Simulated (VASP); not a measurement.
Energy against volume of IrO$_{2}$ (rutile). Calculation: PBEsol GGA, VASP's PBE PAW potentials (set 64) (plane waves; VASP 6.6.1). Run with 520 eV cut-off, 7×7×10 Γ-centred mesh, first-order Methfessel-Paxton smearing of 0.10 eV, potentials Ir O.

Shape and ions are relaxed at each volume.

| V (Å³/atom) | E (eV/atom) |
|---|---|
| 10.289 | -7.58235 |
| 10.608 | -7.59224 |
| 10.926 | -7.58462 |
| 11.244 | -7.56227 |

**Question.** Fit these four points and predict the energy of the run at 9.971 Å³/atom.

**Answer.** A cubic in V^(−2/3), the third-order Birch-Murnaghan form, passes through the four points with V0 = 10.62 Å³/atom and B0 = 291 GPa, and gives -7.5518 eV/atom there. The run gave -7.5517 eV/atom, +0.1 meV/atom from the fit; all five points give B0 = 291 GPa.

The compound is IrO2 in the rutile structure. It was relaxed first.
